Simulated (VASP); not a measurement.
Write the native input for VASP 6.6.1 that does the following.

- Task: single point
- Functional: r2SCAN
- Dispersion: D3(BJ)
- Potentials or basis: VASP PAW PBE potentials, release 64 (S, O)
- Cutoff: 520 eV
- k mesh: 1 × 1 × 1
- Occupations: fermi-dirac, width 0.05 eV
- Spin: no spin polarisation
- Dipole correction: no
- Further INCAR settings: LREAL = Auto; ALGO = Normal; EDIFF = 1e-06; NBANDS = 69

The system is SO2.

```
CELL_PARAMETERS angstrom
7.62888 0.00000 0.00000
0.00000 7.62888 0.00000
0.00000 0.00000 7.62888
ATOMIC_POSITIONS crystal
S 0.43773 0.79621 0.55189
S 0.36849 0.43495 0.00189
S 0.04209 0.95381 0.91348
S 0.89505 0.42810 0.16203
S 0.02612 0.49938 0.64130
S 0.88693 0.98426 0.42633
O 0.44236 0.62328 0.47720
O 0.27676 0.89560 0.52335
O 0.38357 0.59068 0.90181
O 0.28165 0.29278 0.91531
O 0.89140 0.05123 0.84829
O 0.05882 0.91481 0.09880
O 0.05295 0.52696 0.21820
O 0.73020 0.51473 0.16828
O 0.99693 0.57210 0.81106
O 0.90902 0.36665 0.57862
O 0.72039 0.03872 0.33802
O 0.88240 0.81646 0.50623
```

The cell was built by a generator and needn't be a form met in nature.

One way to write it, as run:

POSCAR

```
SO2
1.0
    7.6288840000      0.0000000000      0.0000000000
    0.0000000000      7.6288840000      0.0000000000
    0.0000000000      0.0000000000      7.6288840000
S O
6 12
Direct
    0.4377311282      0.7962108219      0.5518893720
    0.3684942647      0.4349522158      1.0018896604
    1.0420921330      0.9538092334      0.9134756801
    0.8950457236      0.4280966915      0.1620289416
    0.0261243977      0.4993784150      0.6412995662
    0.8869318238      0.9842592966      0.4263271011
    0.4423582794      0.6232759602      0.4771995485
    0.2767639408      0.8955962628      0.5233530881
    0.3835685534      0.5906761723      0.9018094914
    0.2816532536      0.2927820111      0.9153108109
    0.8914016781      1.0512284628      0.8482892124
    1.0588180394      0.9148127039      1.0987976747
    1.0529456209      0.5269578093      0.2181970522
    0.7301985454      0.5147279733      0.1682814944
   -0.0030672901      0.5721020270      0.8110622733
   -0.0909831635      0.3666460258      0.5786167413
    0.7203937037      1.0387233572      0.3380179853
    0.8823964292      0.8164628011      0.5062339393
```

INCAR.step1

```
  PREC = Accurate
  ENCUT = 520
  ISMEAR = -1
  SIGMA = 0.05
  LREAL = Auto
  LASPH = T
  NELM = 80
  NBANDS = 69
  GGA = PE
  ALGO = Normal
  EDIFF = 1E-4
  LWAVE = T
  LCHARG = F
```

INCAR.step2

```
  PREC = Accurate
  ENCUT = 520
  EDIFF = 1E-6
  ISMEAR = -1
  SIGMA = 0.05
  LREAL = Auto
  LASPH = T
  NELM = 80
  ALGO = Normal
  ISIF = 2
  LWAVE = F
  LCHARG = F
  METAGGA = R2SCAN
  LMIXTAU = T
  IVDW = 12
  VDW_S6 = 1.0
  VDW_S8 = 0.78981345
  VDW_A1 = 0.49484001
  VDW_A2 = 5.73083694
  NBANDS = 69
  ISTART = 1
```

KPOINTS

```
regular mesh
0
Gamma
  1 1 1
```

Potentials or basis: VASP PAW PBE potentials, release 64 (S, O).

Run with:

```bash
$ cat potpaw_PBE.64/S/POTCAR potpaw_PBE.64/O/POTCAR > POTCAR
$ cp INCAR.step1 INCAR
$ mpirun -np 1 vasp_gam > vasp.out
$ cp INCAR.step2 INCAR
$ mpirun -np 1 vasp_gam > vasp.out
```

Results of the run:

The pressure is -1.3 GPa, the largest force is 3.584 eV/Å and the band gap on the k mesh is 3.28 eV, direct. The dispersion energy per atom is -0.038 eV.

Caveat: the PAW data sets were made with another functional, which shifts forces and pressure a little.

Wall time 4.1 min on 1 thread of Intel(R) Xeon(R) Platinum 8488C (Sapphire Rapids) (shared host), peak memory 0.52 GiB.
